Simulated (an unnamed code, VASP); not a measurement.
**Te2Mo: VASP beside the unnamed code**

Wanted: the spread between two codes on one cell, functional and k mesh. The structure shown is the start of the unnamed-code relaxation below; VASP solves that cell, so the two are compared at the walk's first step.

Main program and level: unnamed code; plane waves, with VASP 6.6.1 beside it; PBEsol.

## Step 1: Starting point

The cell holds 3 atoms: 1 Mo and 2 Te. Its edges and angles: a = 3.666 Å, b = 3.666 Å, c = 31.000 Å, α = 90.0°, β = 90.0°, γ = 120.0°. Vacuum lies along c.

## Step 2: unnamed code: relaxation, PBEsol

The unnamed code runs on its PAW soft_1 files.

The two programs are compared at the cell with which this relaxation starts, whose forces are those of its first step.

Input file input.yaml:

```yaml
crystal:
  lattice:
    - [3.6655248917, 0.0, 0.0]
    - [-1.8327624458, 3.1744376744, 0.0]
    - [0.0, 0.0, 31.0]
  atoms:
    - { symbol: Mo, position: [0.3333333333, 0.6666666667, 0.3225806452] }
    - { symbol: Te, position: [0.6666666667, 0.3333333333, 0.3791090812] }
    - { symbol: Te, position: [0.6666666667, 0.3333333333, 0.2660522092] }
  periodic: [true, true, false]
kpoints:
  mp_grid: { grid: [9, 9, 1] }
hamiltonian:
  xc: pbesol
  pseudopotentials: { kind: paw, paw: { folder: soft_1 }, xc_functional: pbe }
scf:
  occupations: { method: gaussian, width: 0.02 }
output:
  forces: true
  stress: true
  eigenvalues: true
relax:
  adjacent_minimum: "off"
  f_tol: 0.001
  max_steps: 60
```

Started as:

```bash
$ dft run input.yaml --threads 4 --pin off --max-ram 16384MiB --backend cpu --events-out ev --progress --plain --runs-dir out
```

Numbers of over 12 decimals in the logs are rounded to 6 here.

What it wrote:

```text
Warning: output.stress: scf.convergence.dr2_threshold = 1e-9 eV (the default of a walk held to its f_tol) is looser than the 3e-10 eV advised for a printed stress (1e-10 eV for each atom of the cell: 3). What an SCF threshold leaves in a stress goes as its square root, and in the free energy as the threshold itself, and one threshold admits the most on a small cell: [figures from the program's tests cut] Every solve  [...]
Engine: dft, aarch64-unknown-linux-gnu
Pseudopotentials: kind: paw
Pseudopotential: Mo, paw, valence charge 14, recommended cutoff 420 eV (normal), soft_1/Mo.paw
Pseudopotential: Te, paw, valence charge 16, recommended cutoff 420 eV (normal), soft_1/Te.paw
Functional definition: PBEsol
  exchange = pbesol_x
  correlation = pbesol_c
Crystal: 3 atoms, lattice volume = 360.715 Å³
Basis set: ecut = 420 eV, 6991 PW (Γ), exchange–correlation on 50×50×432 points (8 copies of the dense FFT grid, shifted against one another)
Bands: 28, of which v1, the nominal top of the filled ones, is band 23 counted from 1 (22 counted from 0)
Symmetry: 12 space group operations
Space group: P-6m2 (ITA 187), of the structure as read, at distance tolerance 7.1e-5 Å
k-points: 12 of 81 (time reversal used)
Non-local potential: Mo, projectors of the file, l = 0: 3, l = 1: 2, l = 2: 2, l = 3: 1
Non-local potential: Te, projectors of the file, l = 0: 2, l = 1: 2, l = 2: 2, l = 3: 1
PAW form: soft (Blöchl's): semilocal exchange-correlation on the pseudo side does not see the compensation charge
PAW frozen core: Mo, regenerated for the run's functional, and the local potential with it (the file was generated under x = pbe(κ = 0.804, μ = 0.219515), c = pbe(β = 0.066725))
PAW frozen core: Te, regenerated for the run's functional, and the local potential with it (the file was generated under x = pbe(κ = 0.804, μ = 0.219515), c = pbe(β = 0.066725))
PAW one-centre angular grid: Mo, 590 points (default); XC on 64 Gauss nodes
PAW one-centre angular grid: Te, 590 points (default); XC on 64 Gauss nodes
Initial density: superposition of atomic densities (neutral atoms: chi_scale 0, normalization atom)
Initial wavefunctions: pseudopotential atomic-orbital guess
Functional: x = pbesol(κ = 0.804, μ = 0.123457), c = pbesol(β = 0.046)
SCF iter   1: F=—  HF=-18702.112883 eV  |F-HF|=—  |Δ(HF+E_count)|=         —  Δρ=2.52e-2  dr2=3.32e0  ethr=3.10e-3  ⟨swp⟩=18.3  Hψ=2727  notcnv=0
preconditioner: auto → Resta (q_TF=auto, 1.936 Å⁻¹)  ε∞=2.2  [insulator: Δε(μ)=0.830 eV  Ē_g=7.456 eV  σ=0.020 eV  W_gap=1.00  n_scr=18 (ndim 8)  ℏωp=8.3 eV  f_vac=0.748  D(μ)=0.00/eV (n_scr^D=0)  ε∞_Penn≈2.2  vacuum switching on, ρ_ref=4.0e-3 e/Å³]
SCF iter   2: F=—  HF=-18701.923550 eV  |F-HF|=—  |Δ(HF+E_count)|=   1.89e-1  Δρ=2.03e-2  dr2=5.12e0  ethr=3.10e-3  ⟨swp⟩=4.0  Hψ=923  notcnv=0  defer=12
SCF iter   3: F=—  HF=-18701.395286 eV  |F-HF|=—  |Δ(HF+E_count)|=   5.28e-1  Δρ=9.25e-3  dr2=4.12e-1  ethr=3.10e-3  ⟨swp⟩=4.1  Hψ=659  notcnv=0  defer=12
SCF iter   4: F=—  HF=-18701.320837 eV  |F-HF|=—  |Δ(HF+E_count)|=   7.44e-2  Δρ=2.55e-3  dr2=1.73e-2  ethr=8.96e-4  ⟨swp⟩=2.9  Hψ=607  notcnv=0  defer=12
SCF iter   5: F=—  HF=-18701.317502 eV  |F-HF|=—  |Δ(HF+E_count)|=   3.33e-3  Δρ=4.72e-4  dr2=6.71e-4  ethr=3.77e-5  ⟨swp⟩=3.7  Hψ=718  notcnv=0  defer=12
SCF iter   6: F=—  HF=-18701.317637 eV  |F-HF|=—  |Δ(HF+E_count)|=   1.36e-4  Δρ=7.01e-5  dr2=3.26e-5  ethr=1.46e-6  ⟨swp⟩=2.9  Hψ=614  notcnv=0  defer=12
SCF iter   7: F=—  HF=-18701.317738 eV  |F-HF|=—  |Δ(HF+E_count)|=   1.01e-4  Δρ=1.79e-5  dr2=1.47e-6  ethr=7.09e-8  ⟨swp⟩=3.1  Hψ=559  notcnv=0  defer=12
iter 8 did not close the SCF: its close was put off until two iterations running show no level that it waits for move by more than its bar (scf_convergence_deferred on its scf_iter line)
SCF iter   8: F=-18701.317740 eV  HF=-18701.317740 eV  |F-HF|=7.18e-8  |Δ(HF+E_count)|=   1.68e-6  Δρ=4.43e-6  dr2=8.58e-8  ethr=2.17e-10  ⟨swp⟩=18.1  Hψ=2454  notcnv=0
[...]
SCF iter   9: F=-18701.317740 eV  HF=-18701.317740 eV  |F-HF|=5.30e-9  |Δ(HF+E_count)|=   9.01e-8  Δρ=8.15e-7  dr2=2.88e-9  ethr=1.87e-10  ⟨swp⟩=5.1  Hψ=1458  notcnv=0
SCF iter  10: F=-18701.317740 eV  HF=-18701.317740 eV  |F-HF|=5.49e-10  |Δ(HF+E_count)|=   5.68e-9  Δρ=1.63e-7  dr2=1.52e-10  ethr=6.26e-12  ⟨swp⟩=2.8  Hψ=1247  notcnv=0
SCF 1 converged in 10 iterations: F = -18701.317740 eV  dr2 = 1.52e-10
  greatest PAW one-centre occupation: 0.998 electrons in one spin orbital (limit 2), on the Mo atom at site 0 (counted from 0), in its partial waves of l = 0
relax step   1: F+E_penalty+E_count = -18701.31773980 eV  Δ(F+E_penalty+E_count) = +0.000e0 eV  max|allowed force component| = 1.605e-1 eV/Å  Δτ_max = 0.0000 Å  (10 SCF iters, dr2 threshold 1.00e-7 eV, accepted)
[...]
relax step   2: F+E_penalty+E_count = -18701.30379264 eV  Δ(F+E_penalty+E_count) = +1.395e-2 eV  max|allowed force component| = 4.843e-1 eV/Å  Δτ_max = 0.0449 Å  (6 SCF iters, dr2 threshold 1.61e-6 eV, rejected (line search))
[...]
relax step   3: F+E_penalty+E_count = -18701.31962260 eV  Δ(F+E_penalty+E_count) = -1.883e-3 eV  max|allowed force component| = 9.413e-3 eV/Å  Δτ_max = 0.0110 Å  (8 SCF iters, dr2 threshold 1.00e-7 eV, accepted)
[...]
relax step   4: F+E_penalty+E_count = -18701.31962895 eV  Δ(F+E_penalty+E_count) = -6.355e-6 eV  max|allowed force component| = 8.204e-5 eV/Å  Δτ_max = 0.0007 Å  (5 SCF iters, dr2 threshold 5.54e-9 eV, accepted)
[...]
relax step   5: F+E_penalty+E_count = -18701.31962895 eV  Δ(F+E_penalty+E_count) = +4.038e-10 eV  max|allowed force component| = 7.183e-5 eV/Å  Δτ_max = 0.0000 Å  (2 SCF iters, accepted)
SCF converged after 2 iterations
Free energy (F): -18701.319629 eV
Harris-Foulkes:  -18701.319629 eV  (|F-HF|=5.64e-10)
Internal energy: -18701.319629 eV  (E = F + TS)
E sigma→0 (E₀):  -18701.319629 eV
Fermi energy:    -4.745254 eV
--- Per-component energies (eV) ---
  E_band       = -1365.796269
  E_kinetic    = 765.537067
  E_local      = -102456.366654  (includes V_loc(G=0)·N_el)
  E_nonlocal   = 288.938966
  E_hartree    = 50706.450027
  E_xc         = -416.758601
  E_vxc        = -421.061157  (∫ρ·V_xc dr)
  E_paw        = -12343.057763  (= ΣΔE_a)
  E_vpaw       = -955.750055  (= ΣTr[D̂ρ^β])
  E_aug_tail   = 0.000216  (compensation charges beyond the density's cutoff)
  E_ewald      = 44752.978190
  E_core_change = 0.958922  (= ΣΔE_core)
  E_smearing   = -0.000000  (= −TS)
  E_closure    = -0.000000  (closes the sum)
  Σ components = -18701.319629   (vs F -18701.319629, Δ=0.00e0)
--- Forces (eV/Å), atoms counted from 1 ---
  atom   1  Mo    -0.00000000     0.00000000    -0.00000000
  atom   2  Te     0.00000000    -0.00000000    -0.00007183
  atom   3  Te     0.00000000    -0.00000000     0.00007183
  max |Σ_I F_I| component: 2.31e-17 eV/Å
--- 2D stress c σ (N/m, compression-positive) ---
       -4.575435      -0.000000       0.000000
        0.000000      -4.575435       0.000000
        0.000000       0.000000       0.000000
  P = ½ c Tr σ = -4.5754 N/m
--- Band table (eV; the first three rows and the last of 12) ---
  k-point 0: bands = [... 19 lower, -6.3136, -6.1535, -6.1535, -5.1902, -2.2904, -2.2904, -1.9691, -1.9691, ... 1 higher]
  k-point 1: bands = [... 19 lower, -6.8686, -6.3531, -5.7690, -5.2633, -2.7910, -2.6618, -2.2831, -2.1268, ... 1 higher]
  k-point 2: bands = [... 19 lower, -6.7827, -6.5360, -5.8521, -5.5852, -3.3847, -3.0034, -2.9258, -1.8127, ... 1 higher]
  k-point 11: bands = [... 19 lower, -8.0230, -7.7153, -6.5461, -5.1580, -4.3325, -2.9461, -2.7717, -1.2704, ... 1 higher]
--- Relaxed structure (5 steps of the walk, 4 accepted, 0 SCFs on fresh bases) ---
  F+E_penalty+E_count = -18701.31962895 eV   max|allowed force component| = 7.183e-5 eV/Å
  cell:  # Å, volume = 360.7154 Å³
    - [3.665525, -2.886755449014045e-11, 0.0]
    - [-1.832762, 3.174438, 0.0]
    - [0.0, 0.0, 31.0]
  atoms:
    - { symbol: Mo, position: [0.333333, 0.666667, 0.322581] }
    - { symbol: Te, position: [0.666667, 0.333333, 0.378731] }
    - { symbol: Te, position: [0.666667, 0.333333, 0.266430] }
```

Run time: 18 s. Hardware: 4 threads of Arm Neoverse V1, shared host; peak memory 0.66 GiB.

## Step 3: VASP: single point, PBEsol, start cell, pair 1

The same cell, functional, mesh and smearing now go to VASP, with its own data sets.

Lines of VASP's logs that name or quote its potential files are left out.

Input file INCAR:

```
SYSTEM = Te2Mo
PREC = Accurate
ENCUT = 400
EDIFF = 1E-06
NELM = 120
ISMEAR = 0
SIGMA = 0.02
LREAL = .FALSE.
ALGO = Normal
GGA = PS
NBANDS = 19
LASPH = .TRUE.
LORBIT = 11
LWAVE = .FALSE.
LCHARG = .FALSE.
ISIF = 2
LDIPOL = .TRUE.
IDIPOL = 3
DIPOL = 0.5 0.5 0.323
LVHAR = .TRUE.
GGA_COMPAT = .FALSE.
EFERMI = MIDGAP
NELMDL = -8
KPAR = 2
```

Input file POSCAR:

```
Te2Mo
1.0
    3.6655248917      0.0000000000      0.0000000000
   -1.8327624458      3.1744376744      0.0000000000
    0.0000000000      0.0000000000     31.0000000000
Mo Te
1 2
Direct
    0.3333333675      0.6666667351      0.3225806452
    0.6666667008      0.3333334018      0.3791090968
    0.6666667008      0.3333334018      0.2660521936
```

Input file KPOINTS:

```
Automatic mesh
0
Gamma
9 9 1
0 0 0
```

Potentials, in the order of the species: Mo_sv and Te (PBE family, release 64).

Started as:

```bash
$ mpirun -np 2 vasp_std
```

What it wrote:

```text
[banner, memory and clock lines left out]
running    2 mpi-ranks, on    1 nodes
 distrk:  each k-point on    1 cores,    2 groups
 distr:  one band on    1 cores,    1 groups

 POSCAR found type information on POSCAR MoTe
 POSCAR found :  2 types and       3 ions
|                                                                             |
|               ----> ADVICE to this user running VASP <----                  |
|                                                                             |
|     You enforced a specific xc type in the INCAR file but a different       |
|     [... a line on the potential file left out ...]
|     I HOPE YOU KNOW WHAT YOU ARE DOING!                                     |
|                                                                             |

 LDA part: xc-table for (Slater+PW92), standard interpolation
 POSCAR, INCAR and KPOINTS ok, starting setup
 FFT: planning ... GRIDC
 FFT: planning ... GRID_SOFT
 FFT: planning ... GRID
 WAVECAR not read
 entering main loop
       N       E                     dE             d eps       ncg     rms          rms(c)
DAV:   1     0.117406091761E+03    0.11741E+03   -0.10734E+04   648   0.796E+02
DAV:   2    -0.843395162438E+01   -0.12584E+03   -0.12367E+03   633   0.172E+02
DAV:   3    -0.199949407006E+02   -0.11561E+02   -0.11369E+02   664   0.457E+01
DAV:   4    -0.202635052885E+02   -0.26856E+00   -0.26768E+00   643   0.707E+00
DAV:   5    -0.202671352897E+02   -0.36300E-02   -0.36290E-02   614   0.898E-01
DAV:   6    -0.202672056966E+02   -0.70407E-04   -0.70406E-04   652   0.111E-01
DAV:   7    -0.202672066229E+02   -0.92637E-06   -0.92628E-06   622   0.125E-02
DAV:   8    -0.202672066415E+02   -0.18528E-07   -0.18305E-07   484   0.154E-03    0.144E+01
DAV:   9    -0.198572609606E+02    0.40995E+00   -0.73572E+00   459   0.145E+01    0.672E+00
DAV:  10    -0.197361752907E+02    0.12109E+00   -0.64041E+00   486   0.121E+01    0.471E+00
DAV:  11    -0.194528993645E+02    0.28328E+00   -0.12525E+00   483   0.583E+00    0.130E+00
DAV:  12    -0.194525652293E+02    0.33414E-03   -0.12515E-01   565   0.186E+00    0.772E-01
DAV:  13    -0.194471802099E+02    0.53850E-02   -0.27428E-02   515   0.937E-01    0.218E-01
DAV:  14    -0.194470544332E+02    0.12578E-03   -0.84099E-04   563   0.175E-01    0.981E-02
[...]
DAV:  19    -0.194475224547E+02   -0.11211E-03   -0.89963E-06   568   0.140E-02    0.753E-03
DAV:  20    -0.194475763903E+02   -0.53936E-04   -0.39433E-06   501   0.792E-03    0.393E-03
DAV:  21    -0.194476090695E+02   -0.32679E-04   -0.93092E-07   459   0.255E-03    0.228E-03
DAV:  22    -0.194476188656E+02   -0.97961E-05   -0.18686E-07   426   0.146E-03    0.104E-03
DAV:  23    -0.194476257259E+02   -0.68603E-05   -0.14675E-07   390   0.125E-03    0.799E-04
DAV:  24    -0.194476283209E+02   -0.25949E-05   -0.44291E-08   349   0.773E-04    0.380E-04
DAV:  25    -0.194476293890E+02   -0.10681E-05   -0.12539E-08   302   0.498E-04    0.287E-04
DAV:  26    -0.194476303614E+02   -0.97247E-06   -0.12314E-08   323   0.303E-04
   1 F= -.19447630E+02 E0= -.19447630E+02  d E =0.000000E+00
```

OUTCAR, selected parts (step 3):

```text
ion  position               nearest neighbor table
   1  0.333  0.667  0.323-   2 2.75   3 2.75   2 2.75   3 2.75   2 2.75   3 2.75
   2  0.667  0.333  0.379-   1 2.75   1 2.75   1 2.75   3 3.50
   3  0.667  0.333  0.266-   1 2.75   1 2.75   1 2.75   2 3.50

  LATTYP: Found a hexagonal cell.
 ALAT       =     3.6655248917
 C/A-ratio  =     8.4571789623

 Subroutine GETGRP returns: Found 12 space group operations
 (whereof  6 operations were pure point group operations)

The static configuration has the point symmetry C_3v.
 The point group associated with its full space group is D_3h.

 Found     12 irreducible k-points:

   k-points           NKPTS =     12   k-points in BZ     NKDIM =     12   number of bands    NBANDS=     19

   dimension x,y,z NGX =    24 NGY =   24 NGZ =  210
   dimension x,y,z NGXF=    48 NGYF=   48 NGZF=  420

   ENCUT  =  400.0 eV  29.40 Ry    5.42 a.u.   5.98  5.98 50.55*2*pi/ulx,y,z

   NELECT =      26.0000    total number of electrons

 k-points in reciprocal lattice and weights: Automatic mesh
   0.00000000  0.00000000  0.00000000       0.012
   0.11111111 -0.00000000  0.00000000       0.074
   0.22222222  0.00000000  0.00000000       0.074
   0.33333333  0.00000000  0.00000000       0.074
   0.44444444  0.00000000  0.00000000       0.074
   0.11111111  0.11111111  0.00000000       0.074
   0.22222222  0.11111111  0.00000000       0.148
   0.33333333  0.11111111  0.00000000       0.148
   0.44444444  0.11111111  0.00000000       0.074
   0.22222222  0.22222222  0.00000000       0.074
   0.33333333  0.22222222  0.00000000       0.148
   0.33333333  0.33333333  0.00000000       0.025

 dipolmoment           0.000000      0.000000      0.000003 electrons x Angstroem

 average (electrostatic) potential at core
       1 -83.6468       2 -96.1820       3 -96.1820

 E-fermi :  -2.0429

 k-point     1 :       0.0000    0.0000    0.0000
  band No.  band energies     occupation
    ...
      9      -4.2656      2.00000
     10      -3.6566      2.00000
     11      -3.4441      2.00000
     12      -3.4441      2.00000
     13      -2.5238      2.00000
     14       0.3916      0.00000
     15       0.3916      0.00000
     16       0.7032      0.00000
     17       0.7032      0.00000
     18       2.0184      0.00000
    ...

 k-point     2 :       0.1111   -0.0000    0.0000
  band No.  band energies     occupation
    ...
      9      -4.1818      2.00000
     10      -4.1439      2.00000
     11      -3.6433      2.00000
     12      -3.0894      2.00000
     13      -2.5928      2.00000
     14      -0.1134      0.00000
     15       0.0069      0.00000
     16       0.3910      0.00000
     17       0.5520      0.00000
     18       2.3091      0.00000
    ...

 k-point     3 :       0.2222    0.0000    0.0000
  band No.  band energies     occupation
    ...
      9      -4.9192      2.00000
     10      -4.0722      2.00000
     11      -3.8127      2.00000
     12      -3.1803      2.00000
     13      -2.9045      2.00000
     14      -0.7184      0.00000
     15      -0.3342      0.00000
     16      -0.2471      0.00000
     17       0.8582      0.00000
     18       2.7812      0.00000
    ...

  Total       -3.5652030     -3.5652030     -0.5559452     -0.0000000     -0.0000000      0.0000000
  in kB      -15.8354414    -15.8354414     -2.4693231     -0.0000000     -0.0000000      0.0000000
  external PRESSURE =     -11.3800686 kB  Pullay stress =       0.0000000 kB

  energy-cutoff  :      400.00
  volume of cell :      360.72
      direct lattice vectors                 reciprocal lattice vectors
     3.665524892  0.000000000  0.000000000     0.272812225  0.157508211  0.000000000
    -1.832762446  3.174437674  0.000000000     0.000000000  0.315016423  0.000000000
     0.000000000  0.000000000 31.000000000     0.000000000  0.000000000  0.032258065

 POSITION                                       TOTAL-FORCE (eV/Angst)
 -----------------------------------------------------------------------------------
     -0.00000      2.11629     10.00000        -0.000000      0.000000     -0.000000
      1.83276      1.05815     11.75238         0.000000     -0.000000     -0.129687
      1.83276      1.05815      8.24762         0.000000     -0.000000      0.129687
 -----------------------------------------------------------------------------------
    total drift:                                0.000001     -0.000529      0.000058

  FREE ENERGIE OF THE ION-ELECTRON SYSTEM (eV)
  ---------------------------------------------------
  free  energy   TOTEN  =       -19.4476303614 eV

  energy  without entropy=      -19.4476303614  energy(sigma->0) =      -19.44763036

 vacuum level on the upper side and lower side of the slab         2.684         2.684

 total charge
# of ion       s       p       d       tot
------------------------------------------
    1        2.253   6.133   3.933  12.318
    2        1.383   1.962   0.055   3.399
    3        1.383   1.962   0.055   3.399
--------------------------------------------------
tot          5.018  10.057   4.042  19.117

[... 3 further parts left out ...]
```

This run has no spin polarisation, so a moment on Mo, if there is one, isn't seen.

## Step 4: Comparison

Known differences besides the potentials themselves: the unnamed code cuts the interaction across the vacuum, VASP repeats the sheet with a dipole correction (LDIPOL); the data sets hold 46 valence electrons in the unnamed code (on its PAW soft_1 files) and 26 in VASP; the cutoff is 420 eV in the unnamed code and 400 eV in VASP; the unnamed code makes its cores anew for this functional, VASP keeps those of its PBE data sets. Total energies have different zeros and are not compared.

Forces (eV/Å; atoms numbered as in POSCAR):

```tsv
atom	unnamed code x, y, z	VASP x, y, z
Mo1	0.000, 0.000, 0.000	0.000, 0.000, 0.000
Te2	0.000, 0.000, -0.160	0.000, 0.000, -0.130
Te3	0.000, 0.000, 0.160	0.000, 0.000, 0.130
```

The forces differ by 14 meV/Å r.m.s., which is 23.7 % of the r.m.s. force of 0.061 eV/Å (both taken over all components). Where the cell holds vacuum, a pressure given here is an average over it and none of the material.

## Step 5: Further runs

Further runs change the set-up of one program: the unnamed code's method, potentials or start, or VASP's data sets, cutoff or form of LDA. The table gives that difference for each run.

```tsv
run	r.m.s. force difference (meV/Å)
as above	14
VASP with the data sets Mo and Te_sv_GW and a cutoff of 520 eV	23
```

## Step 6: unnamed code: relaxation, PBEsol

The two programs are compared at the cell with which this relaxation starts, whose forces are those of its first step.

The structure compared here is the start of the unnamed-code relaxation; VASP solves that cell, so the two are compared at the walk's first step.

input.yaml, the sections that differ from step 2:

```yaml
crystal:
  lattice:
    - [3.4909760873, 0.0, 0.0]
    - [-1.7454880436, 2.9628084962, 0.0]
    - [0.0, 0.0, 31.0]
  atoms:
    - { symbol: Mo, position: [0.3327812693, 0.6655625387, 0.3225806452] }
    - { symbol: Te, position: [0.6669426987, 0.3338853973, 0.3809742316] }
    - { symbol: Te, position: [0.6669426987, 0.3338853973, 0.2641870588] }
  periodic: [true, true, false]
# kpoints, hamiltonian, scf, output, relax: as in step 2
```

Started as:

```bash
$ dft run input.yaml --threads 4 --pin off --max-ram 16384MiB --backend cpu --events-out ev --progress --plain --runs-dir out
```

What it wrote:

```text
[...]
Crystal: 3 atoms, lattice volume = 320.636 Å³
Basis set: ecut = 420 eV, 6243 PW (Γ), exchange–correlation on 48×48×432 points (8 copies of the dense FFT grid, shifted against one another)
Bands: 28, of which v1, the nominal top of the filled ones, is band 23 counted from 1 (22 counted from 0)
Symmetry: 4 space group operations
[...]
F+E_penalty+E_count = -18701.47275158 eV   max|allowed force component| = 2.569e-4 eV/Å
  cell:  # Å, volume = 320.6359 Å³
    - [3.4909760873, -2.945672394207021e-11, 0.0]
    - [-1.745488043625, 2.962808, 0.0]
    - [0.0, 0.0, 31.0]
  atoms:
    - { symbol: Mo, position: [0.332197, 0.664395, 0.322581] }
    - { symbol: Te, position: [0.667235, 0.334469, 0.381194] }
    - { symbol: Te, position: [0.667235, 0.334469, 0.263967] }
[key lines of the parts left out:]
SCF converged after 5 iterations
Free energy (F): -18701.472752 eV
Fermi energy:    -4.236863 eV
P = ½ c Tr σ = 1.1918 N/m
```

Elapsed: 26 s, on 4 threads of Arm Neoverse V1, shared host; peak memory 0.69 GiB.

(Part 1 of 2 ends here.)

[Lines on the potential files, build, host, timing and source positions are cut from VASP's logs without a mark.]

[Logs are printed without paths, hosts, clocks, repeated set-up lines and the standing remarks that a program may print on its own settings, such as how far it seeks lower states.]

[Hosts, paths, dates, database ids (printed as entryN), source tags and the programs' standing remarks are cut or masked in the printed files.]

[VASP runs that did not converge can be left out without a line of their own.]
